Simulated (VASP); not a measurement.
**Core-hole spectrum of Ta2O5**

Aim: an X-ray absorption edge of Ta2O5 by the supercell core-hole method. The cell has space group Pmmm. The start is a cell from a database of measured crystal structures.

Method: LDA; plane waves and PAW (O, Ta_pv, O), in the first sound run; inputs show where later runs differ, in VASP 6.6.1.

## 1. The starting structure

The cell holds 56 atoms: 40 O and 16 Ta. Cell: a = 7.354 Å, b = 7.794 Å, c = 12.434 Å, α = 90.0°, β = 90.0°, γ = 90.0°. It derives from Ta2O5, repeated 2×2×2. Nearest the centre at fractional (0.000, 0.000, 0.160): O1 at 0.00 Å, Ta10 at 1.98 Å, Ta6 at 2.16 Å, Ta2 at 2.16 Å, O25 at 2.25 Å, O45 at 2.70 Å, O41 at 2.70 Å, O49 at 2.78 Å.

## 2. Supercell without a hole

The cell without a hole gives, with ICORELEVEL = 1, the Kohn-Sham core levels of the initial state. It is a supercell, which puts a hole 7.4 Å from its nearest image.

INCAR

```
SYSTEM = Ta2O5
PREC = Accurate
ENCUT = 400
EDIFF = 1E-05
NELM = 100
ISMEAR = 0
SIGMA = 0.05
LREAL = Auto
ALGO = Fast
GGA = CA
NBANDS = 248
LASPH = .TRUE.
LWAVE = .FALSE.
LCHARG = .FALSE.
NCORE = 8
ICORELEVEL = 1
```

POSCAR

```
Ta2O5
1.0
    7.3540000000      0.0000000000      0.0000000000
    0.0000000000      7.7940000000      0.0000000000
    0.0000000000      0.0000000000     12.4340000000
O Ta O
1 16 39
Direct
    0.0000000000      0.0000000000      0.1595000000
    0.2500000000      0.0000000000      0.2500000000
    0.2500000000      0.0000000000      0.7500000000
    0.2500000000      0.5000000000      0.2500000000
    0.2500000000      0.5000000000      0.7500000000
    0.7500000000      0.0000000000      0.2500000000
    0.7500000000      0.0000000000      0.7500000000
    0.7500000000      0.5000000000      0.2500000000
    0.7500000000      0.5000000000      0.7500000000
    0.0000000000      0.0000000000      0.0000000000
    0.0000000000      0.0000000000      0.5000000000
    0.0000000000      0.5000000000      0.0000000000
    0.0000000000      0.5000000000      0.5000000000
    0.5000000000      0.0000000000      0.0000000000
    0.5000000000      0.0000000000      0.5000000000
    0.5000000000      0.5000000000      0.0000000000
    0.5000000000      0.5000000000      0.5000000000
    0.0000000000      0.0000000000      0.6595000000
    0.0000000000      0.5000000000      0.1595000000
    0.0000000000      0.5000000000      0.6595000000
    0.5000000000      0.0000000000      0.1595000000
    0.5000000000      0.0000000000      0.6595000000
    0.5000000000      0.5000000000      0.1595000000
    0.5000000000      0.5000000000      0.6595000000
    0.0000000000      0.0000000000      0.3405000000
    0.0000000000      0.0000000000      0.8405000000
    0.0000000000      0.5000000000      0.3405000000
    0.0000000000      0.5000000000      0.8405000000
    0.5000000000      0.0000000000      0.3405000000
    0.5000000000      0.0000000000      0.8405000000
    0.5000000000      0.5000000000      0.3405000000
    0.5000000000      0.5000000000      0.8405000000
    0.2500000000      0.2500000000      0.2500000000
    0.2500000000      0.2500000000      0.7500000000
    0.2500000000      0.7500000000      0.2500000000
    0.2500000000      0.7500000000      0.7500000000
    0.7500000000      0.2500000000      0.2500000000
    0.7500000000      0.2500000000      0.7500000000
    0.7500000000      0.7500000000      0.2500000000
    0.7500000000      0.7500000000      0.7500000000
    0.2500000000      0.0000000000      0.0000000000
    0.2500000000      0.0000000000      0.5000000000
    0.2500000000      0.5000000000      0.0000000000
    0.2500000000      0.5000000000      0.5000000000
    0.7500000000      0.0000000000      0.0000000000
    0.7500000000      0.0000000000      0.5000000000
    0.7500000000      0.5000000000      0.0000000000
    0.7500000000      0.5000000000      0.5000000000
    0.0000000000      0.2500000000      0.0000000000
    0.0000000000      0.2500000000      0.5000000000
    0.0000000000      0.7500000000      0.0000000000
    0.0000000000      0.7500000000      0.5000000000
    0.5000000000      0.2500000000      0.0000000000
    0.5000000000      0.2500000000      0.5000000000
    0.5000000000      0.7500000000      0.0000000000
    0.5000000000      0.7500000000      0.5000000000
```

KPOINTS

```
Automatic mesh
0
Gamma
2 2 2
0 0 0
```

The projector-augmented-wave data sets are O, Ta_pv and O (PBE family, release 64).

Launch:

```bash
$ mpirun -np 8 vasp_std
```

Log:

```text
[banner, memory and clock lines left out]
running    8 mpi-ranks, on    1 nodes
 distrk:  each k-point on    8 cores,    1 groups
 distr:  one band on    8 cores,    1 groups

 POSCAR found type information on POSCAR O TaO
 POSCAR found :  3 types and      56 ions
|                                                                             |
|           W    W    AA    RRRRR   N    N  II  N    N   GGGG   !!!           |
|           W    W   A  A   R    R  NN   N  II  NN   N  G    G  !!!           |
|           W    W  A    A  R    R  N N  N  II  N N  N  G       !!!           |
|           W WW W  AAAAAA  RRRRR   N  N N  II  N  N N  G  GGG   !            |
|           WW  WW  A    A  R   R   N   NN  II  N   NN  G    G                |
|           W    W  A    A  R    R  N    N  II  N    N   GGGG   !!!           |
|                                                                             |
|     For optimal performance we recommend to set                             |
|       NCORE = 2 up to number-of-cores-per-socket                            |
|     NCORE specifies how many cores store one orbital (NPAR=cpu/NCORE).      |
|     This setting can greatly improve the performance of VASP for DFT.       |
|     The default, NCORE=1 might be grossly inefficient on modern             |
|     multi-core architectures or massively parallel machines. Do your        |
|     Unfortunately you need to use the default for GW and RPA                |
|     calculations (for HF NCORE is supported but not extensively tested      |
|     yet).                                                                   |
|                                                                             |

|                                                                             |
|               ----> ADVICE to this user running VASP <----                  |
|                                                                             |
|     You enforced a specific xc type in the INCAR file but a different       |
|     [... a line on the potential file left out ...]
|     I HOPE YOU KNOW WHAT YOU ARE DOING!                                     |
|                                                                             |

 LDA part: xc-table for (Slater(with rela. corr.)+CA(PZ))
 , standard interpolation
 POSCAR, INCAR and KPOINTS ok, starting setup
 FFT: planning ... GRIDC
 FFT: planning ... GRID_SOFT
 FFT: planning ... GRID
 WAVECAR not read
 entering main loop
       N       E                     dE             d eps       ncg     rms          rms(c)
DAV:   1     0.356800359434E+04    0.35680E+04   -0.20335E+05  3984   0.139E+03
DAV:   2    -0.350714570951E+03   -0.39187E+04   -0.37651E+04  4576   0.431E+02
DAV:   3    -0.688754982845E+03   -0.33804E+03   -0.33526E+03  4464   0.130E+02
DAV:   4    -0.696466380633E+03   -0.77114E+01   -0.76774E+01  4664   0.200E+01
DAV:   5    -0.696680676828E+03   -0.21430E+00   -0.21387E+00  4576   0.295E+00    0.142E+02
RMM:   6    -0.575066372826E+03    0.12161E+03   -0.51693E+02  4730   0.399E+01    0.581E+01
RMM:   7    -0.577786191141E+03   -0.27198E+01   -0.98568E+01  5332   0.144E+01    0.260E+01
RMM:   8    -0.578055159878E+03   -0.26897E+00   -0.26763E+01  4514   0.976E+00    0.996E+00
RMM:   9    -0.575774805463E+03    0.22804E+01   -0.57336E+00  4863   0.435E+00    0.259E+00
RMM:  10    -0.575912605171E+03   -0.13780E+00   -0.31411E+00  4921   0.258E+00    0.272E+00
RMM:  11    -0.575879566674E+03    0.33038E-01   -0.55212E-01  4672   0.134E+00    0.116E+00
RMM:  12    -0.575887348193E+03   -0.77815E-02   -0.19873E-01  5181   0.764E-01    0.136E+00
RMM:  13    -0.575835979003E+03    0.51369E-01   -0.14739E-01  5208   0.601E-01    0.302E-01
RMM:  14    -0.575838165823E+03   -0.21868E-02   -0.46475E-02  5426   0.279E-01    0.356E-01
RMM:  15    -0.575837076263E+03    0.10896E-02   -0.11898E-02  4841   0.199E-01    0.160E-01
RMM:  16    -0.575836622859E+03    0.45340E-03   -0.24391E-03  5424   0.791E-02    0.980E-02
RMM:  17    -0.575836522672E+03    0.10019E-03   -0.47769E-04  5230   0.338E-02    0.625E-02
RMM:  18    -0.575836479757E+03    0.42915E-04   -0.34473E-04  5131   0.263E-02    0.133E-02
RMM:  19    -0.575836486080E+03   -0.63232E-05   -0.79397E-05  4029   0.118E-02
   1 F= -.57583649E+03 E0= -.57583344E+03  d E =-.608411E-02
```

Wall time 3.8 min (8 MPI ranks of AMD EPYC 7R43, shared host); peak memory 1.5 GiB.

Lines that name or quote the potential files are left out of all logs, and their timing lines are given in words.

(Continued in part 2 of 4.)

[Lines on the potential files, build, host, timing and source positions are cut from VASP's logs without a mark.]

[Logs are printed without paths, hosts, clocks, repeated set-up lines and the standing remarks that a program may print on its own settings, such as how far it seeks lower states.]

[Hosts, paths, dates, database ids (printed as entryN), source tags and the programs' standing remarks are cut or masked in the printed files.]
